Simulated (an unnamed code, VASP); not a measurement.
# Cross-check of Rh (Rh wire along [110], 14 atoms a period) between VASP and the unnamed code

Aim: how closely do two programs agree when they are given the same cell, functional and k mesh? Of the first pair: The structure shown is the start of the unnamed-code relaxation below; VASP solves that cell, so the two are compared at the walk's first step.

Method: plane waves, with VASP 6.6.1 beside it; PBE, in the unnamed code.

### Step 1. The structure

The cell holds 14 atoms: 14 Rh. Its edges and angles: a = 14.460 Å, b = 14.925 Å, c = 2.708 Å, α = 90.0°, β = 90.0°, γ = 90.0°. Vacuum lies along a and b. The structure's axis is c.

### Step 2. The unnamed code: relaxation, PBE

The unnamed code runs on its PAW soft_1 files.

The two programs are compared at the cell with which this relaxation starts, whose forces are those of its first step.

Contents of input.yaml:

```yaml
crystal:
  lattice:
    - [14.46, 0.0, 0.0]
    - [0.0, 14.925, 0.0]
    - [0.0, 0.0, 2.7082189719]
  atoms:
    - { symbol: Rh, position: [0.367565698, 0.318533299, 0.0] }
    - { symbol: Rh, position: [0.367565698, 0.499988506, 0.0] }
    - { symbol: Rh, position: [0.632434302, 0.318533299, 0.0] }
    - { symbol: Rh, position: [0.632434302, 0.499988506, 0.0] }
    - { symbol: Rh, position: [0.235131397, 0.409260903, 0.5] }
    - { symbol: Rh, position: [0.235131397, 0.59071611, 0.5] }
    - { symbol: Rh, position: [0.5, 0.227805695, 0.5] }
    - { symbol: Rh, position: [0.5, 0.409260903, 0.5] }
    - { symbol: Rh, position: [0.5, 0.59071611, 0.5] }
    - { symbol: Rh, position: [0.5, 0.772171318, 0.5] }
    - { symbol: Rh, position: [0.764868603, 0.409260903, 0.5] }
    - { symbol: Rh, position: [0.764868603, 0.59071611, 0.5] }
    - { symbol: Rh, position: [0.367565698, 0.681443714, 0.0] }
    - { symbol: Rh, position: [0.632434302, 0.681443714, 0.0] }
kpoints:
  mp_grid: { grid: [1, 1, 30] }
scf:
  occupations: { method: fermi_dirac, width: 0.05 }
hamiltonian:
  xc: pbe
  pseudopotentials: { kind: paw, paw: { folder: soft_1 } }
relax:
  cell: { fix: [a, b, alpha, beta, gamma] }
  max_steps: 45
  f_tol: 0.03
```

Launch:

```sh
> dft run input.yaml --threads 4 --pin off --max-ram 16384MiB --backend cpu --events-out ev --progress --plain --runs-dir out
```

Numbers of over 12 decimals in the logs are rounded to 6 here.

What it wrote:

```text
Engine: dft, aarch64-unknown-linux-gnu
Pseudopotentials: kind: paw
Pseudopotential: Rh, paw, valence charge 17, recommended cutoff 420 eV (normal), soft_1/Rh.paw
Functional definition: PBE
  parameter kappa = 0.804
  parameter beta = 0.066725
  exchange = pbe_x(kappa = kappa, mu = beta*pi^2/3)
  correlation = pbe_c(beta = beta)
Crystal: 14 atoms, lattice volume = 584.476 Å³
Basis set: ecut = 420 eV, 11473 PW (Γ), exchange–correlation on 200×200×40 points (8 copies of the dense FFT grid, shifted against one another)
Bands: 143, of which v1, the nominal top of the filled ones, is band 119 counted from 1 (118 counted from 0)
Symmetry: 8 space group operations
Space group: Pmmm (ITA 47), of the structure as read, at distance tolerance 8.4e-5 Å
k-points: 16 of 30
Non-local potential: Rh, projectors of the file, l = 0: 3, l = 1: 2, l = 2: 2, l = 3: 1
PAW form: soft (Blöchl's): semilocal exchange-correlation on the pseudo side does not see the compensation charge
PAW one-centre angular grid: Rh, 590 points (default); XC on 64 Gauss nodes
Initial density: superposition of atomic densities (neutral atoms: chi_scale 0, normalization atom)
Initial wavefunctions: pseudopotential atomic-orbital guess
Functional: x = pbe(κ = 0.804, μ = 0.219515), c = pbe(β = 0.066725)
SCF iter   1: F=—  HF=-89634.677588 eV  |F-HF|=—  |Δ(HF+E_count)|=         —  Δρ=5.30e-2  dr2=2.31e1  ethr=3.10e-3  ⟨swp⟩=7.6  Hψ=9040  notcnv=0  defer=32
preconditioner: auto → LDOS  [metal: Δε(μ)=0.013 eV  Ē_g=4.817 eV  σ=0.050 eV  W_gap=0.07  n_scr=98 (ndim 8)  ℏωp=17.2 eV  f_vac=0.551  D(μ)=31.57/eV (n_scr^D=310)  β→1.0]
SCF iter   2: F=—  HF=-89638.221024 eV  |F-HF|=—  |Δ(HF+E_count)|=    3.54e0  Δρ=6.51e-2  dr2=3.65e1  ethr=3.10e-3  ⟨swp⟩=3.6  Hψ=6161  notcnv=0  defer=85
SCF iter   3: F=—  HF=-89628.915757 eV  |F-HF|=—  |Δ(HF+E_count)|=    9.31e0  Δρ=1.28e-2  dr2=1.11e0  ethr=3.10e-3  ⟨swp⟩=2.9  Hψ=5295  notcnv=0  defer=89
SCF iter   4: F=—  HF=-89628.682426 eV  |F-HF|=—  |Δ(HF+E_count)|=   2.33e-1  Δρ=2.55e-3  dr2=7.65e-2  ethr=4.64e-4  ⟨swp⟩=3.0  Hψ=5085  notcnv=0  defer=89
SCF iter   5: F=—  HF=-89628.675566 eV  |F-HF|=—  |Δ(HF+E_count)|=   6.86e-3  Δρ=1.03e-3  dr2=1.18e-2  ethr=3.21e-5  ⟨swp⟩=2.7  Hψ=4076  notcnv=0  defer=89
SCF iter   6: F=—  HF=-89628.675319 eV  |F-HF|=—  |Δ(HF+E_count)|=   2.47e-4  Δρ=3.69e-4  dr2=2.73e-3  ethr=4.98e-6  ⟨swp⟩=2.7  Hψ=4345  notcnv=0  defer=89
SCF iter   7: F=—  HF=-89628.675393 eV  |F-HF|=—  |Δ(HF+E_count)|=   7.40e-5  Δρ=1.70e-4  dr2=3.03e-4  ethr=1.15e-6  ⟨swp⟩=2.1  Hψ=3190  notcnv=0  defer=89
SCF iter   8: F=—  HF=-89628.675406 eV  |F-HF|=—  |Δ(HF+E_count)|=   1.36e-5  Δρ=5.58e-5  dr2=2.71e-5  ethr=1.27e-7  ⟨swp⟩=2.0  Hψ=3255  notcnv=0  defer=89
SCF iter   9: F=—  HF=-89628.673667 eV  |F-HF|=—  |Δ(HF+E_count)|=   1.74e-3  Δρ=2.66e-5  dr2=8.76e-6  ethr=1.14e-8  ⟨swp⟩=2.1  Hψ=3840  notcnv=0  defer=89
SCF iter  10: F=—  HF=-89628.673666 eV  |F-HF|=—  |Δ(HF+E_count)|=   6.10e-7  Δρ=8.82e-6  dr2=6.64e-7  ethr=3.68e-9  ⟨swp⟩=2.2  Hψ=3246  notcnv=0  defer=89
SCF iter  11: F=—  HF=-89628.673666 eV  |F-HF|=—  |Δ(HF+E_count)|=   1.12e-7  Δρ=3.16e-6  dr2=1.02e-7  ethr=4.20e-11  ⟨swp⟩=5.4  Hψ=8307  notcnv=0
SCF iter  12: F=-89628.673666 eV  HF=-89628.673666 eV  |F-HF|=1.26e-8  |Δ(HF+E_count)|=   5.42e-8  Δρ=1.28e-6  dr2=1.22e-8  ethr=4.20e-11  ⟨swp⟩=4.0  Hψ=6306  notcnv=0
SCF 1 converged in 12 iterations: F = -89628.673666 eV  dr2 = 1.22e-8
  greatest PAW one-centre occupation: 1.000 electrons in one spin orbital (limit 2), on the Rh atom at site 3 (counted from 0), in its partial waves of l = 0
relax step   1: F+E_penalty+E_count = -89628.67366641 eV  Δ(F+E_penalty+E_count) = +0.000e0 eV  max|allowed force component| = 9.909e-1 eV/Å  Δτ_max = 0.0000 Å  P = -4.049 GPa  Ω = 584.476 Å³  fix = [a, b, alpha, beta, gamma]  reactions: a -3.733, b -3.514 GPa  (12 SCF iters, dr2 threshold 1.00e-7 eV, accepted)
[...]
relax step   4: F+E_penalty+E_count = -89629.20026252 eV  Δ(F+E_penalty+E_count) = -7.416e-3 eV  max|allowed force component| = 3.816e-2 eV/Å  Δτ_max = 0.0125 Å  P = -0.004 GPa  Ω = 571.033 Å³  energy of the carried Pulay correction = +2.780e-3 eV  fix = [a, b, alpha, beta, gamma]  reactions: a -0.064, b +0.031 GPa  (7 SCF iters, dr2 threshold 9.55e-7 eV, accepted)
[...]
relax step   5: F+E_penalty+E_count = -89629.20113093 eV  Δ(F+E_penalty+E_count) = -8.684e-4 eV  max|allowed force component| = 7.146e-3 eV/Å  Δτ_max = 0.0079 Å  P = -0.025 GPa  Ω = 571.038 Å³  energy of the carried Pulay correction = +2.779e-3 eV  fix = [a, b, alpha, beta, gamma]  reactions: a -0.063, b -0.038 GPa  (7 SCF iters, dr2 threshold 9.10e-8 eV, accepted)
[...]
relax step   6: F+E_penalty+E_count = -89629.19773330 eV  Δ(F+E_penalty+E_count) = +3.398e-3 eV  max|allowed force component| = 7.159e-3 eV/Å  Δτ_max = 0.0000 Å  P = -0.017 GPa  Ω = 571.038 Å³  fix = [a, b, alpha, beta, gamma]  reactions: a -0.056, b -0.032 GPa  stress off target by 3.58e-2 GPa on what of the cell is left free  SCF on the basis re-selected at this cell (its energy is not comparable with the rows above)  (7 SCF iters)
basis re-selected at this cell: Δ(F+E_penalty+E_count) = +3.398e-3 eV, ΔP = +0.008 GPa vs the last step (what re-selecting the basis moved, of the pressure what is left beyond the Pulay correction that the steps carried, after the strain that the cell walked since its last selection, with what the two solves' SCF thresholds leave and, on support functions, any second-order correction that the steps lacked; it is no measure of the basis error at this ecutwfc). The dense FFT grid was sized anew with the basis: this SCF ran on 100×100×18 points, the steps before it on 100×100×20, so part of this shift can come from that change (see relax.cell in the input reference). [rest of the remark cut]
SCF converged after 7 iterations
Free energy (F): -89629.197733 eV
Harris-Foulkes:  -89629.197733 eV  (|F-HF|=4.37e-11)
Internal energy: -89628.947877 eV  (E = F + TS)
E sigma→0 (E₀):  -89629.072805 eV
Entropy (-TS):   -0.249856 eV (-17.847 meV/atom)
Fermi energy:    4.372210 eV
--- Per-component energies (eV) ---
  E_band       = -5390.787727
  E_kinetic    = 7512.102045
  E_local      = -174036.162403  (includes V_loc(G=0)·N_el)
  E_nonlocal   = 4195.252550
  E_hartree    = 82258.407274
  E_xc         = -2809.323670
  E_vxc        = -3522.978993  (∫ρ·V_xc dr)
  E_paw        = -50453.843401  (= ΣΔE_a)
  E_vpaw       = -4055.813769  (= ΣTr[D̂ρ^β])
  E_aug_tail   = 0.000310  (compensation charges beyond the density's cutoff)
  E_ewald      = 43704.619419
  E_smearing   = -0.249856  (= −TS)
  E_closure    = 0.000000  (closes the sum)
  Σ components = -89629.197733   (vs F -89629.197733, Δ=0.00e0)
--- Forces (eV/Å), atoms counted from 1 ---
  atom   1  Rh     0.00448070     0.00000369    -0.00000000
  atom   2  Rh     0.00371643     0.00000000    -0.00000000
  atom   3  Rh    -0.00448070     0.00000369     0.00000000
  atom   4  Rh    -0.00371643    -0.00000000     0.00000000
  atom   5  Rh     0.00311157    -0.00715886     0.00000000
  atom   6  Rh     0.00311157     0.00715886    -0.00000000
  atom   7  Rh    -0.00000000    -0.00224321     0.00000000
  atom   8  Rh     0.00000000     0.00154302    -0.00000000
  atom   9  Rh    -0.00000000    -0.00154302     0.00000000
  atom  10  Rh     0.00000000     0.00224321    -0.00000000
  atom  11  Rh    -0.00311157    -0.00715886     0.00000000
  atom  12  Rh    -0.00311157     0.00715886    -0.00000000
  atom  13  Rh     0.00448070    -0.00000369    -0.00000000
  atom  14  Rh    -0.00448070    -0.00000369     0.00000000
  max |Σ_I F_I| component: 8.67e-19 eV/Å
--- Stress (GPa, compression-positive) ---
       -0.056037      -0.000000       0.000000
       -0.000000      -0.031551       0.000000
        0.000000       0.000000       0.035805
  P = ⅓ Tr σ = -0.0173 GPa (-0.173 kbar)
--- Relaxed structure (5 steps of the walk, 5 accepted, 1 SCFs on fresh bases) ---
  F+E_penalty+E_count = -89629.19773330 eV   max|allowed force component| = 7.159e-3 eV/Å   (the final SCF, on the basis selected at the relaxed cell)
  cell:  # Å, volume = 571.0382 Å³
    - [14.46, 0, 0]
    - [0, 14.925, 0]
    - [0, 0, 2.645955]
  atoms:
    - { symbol: Rh, position: [0.369012, 0.320662, 0] }
    - { symbol: Rh, position: [0.368084, 0.499989, 0] }
    - { symbol: Rh, position: [0.630988, 0.320662, 0] }
    - { symbol: Rh, position: [0.631916, 0.499989, 0.0] }
    - { symbol: Rh, position: [0.241231, 0.409084, 0.5] }
    - { symbol: Rh, position: [0.241231, 0.590893, 0.5] }
    - { symbol: Rh, position: [0.500000, 0.235068, 0.5] }
    - { symbol: Rh, position: [0.500000, 0.411866, 0.5] }
    - { symbol: Rh, position: [0.500000, 0.588111, 0.5] }
    - { symbol: Rh, position: [0.500000, 0.764909, 0.5] }
    - { symbol: Rh, position: [0.758769, 0.409084, 0.5] }
    - { symbol: Rh, position: [0.758769, 0.590893, 0.5] }
    - { symbol: Rh, position: [0.369012, 0.679315, 0] }
    - { symbol: Rh, position: [0.630988, 0.679315, 0.0] }
```

Wall time 2.9 min (4 threads of Arm Neoverse V1, shared host); peak memory 2.2 GiB.

Reading the cycles: dr2 is the Hartree energy of the density residual (eV), the measure of convergence; HF is the Harris–Foulkes estimate of the energy, which meets the free energy F at convergence.

[end of part 1 of 2]

[Lines on the potential files, build, host, timing and source positions are cut from VASP's logs without a mark.]

[Logs are printed without paths, hosts, clocks, repeated set-up lines and the standing remarks that a program may print on its own settings, such as how far it seeks lower states.]

[Hosts, paths, dates, database ids (printed as entryN), source tags and the programs' standing remarks are cut or masked in the printed files.]

[VASP runs that did not converge can be left out without a line of their own.]
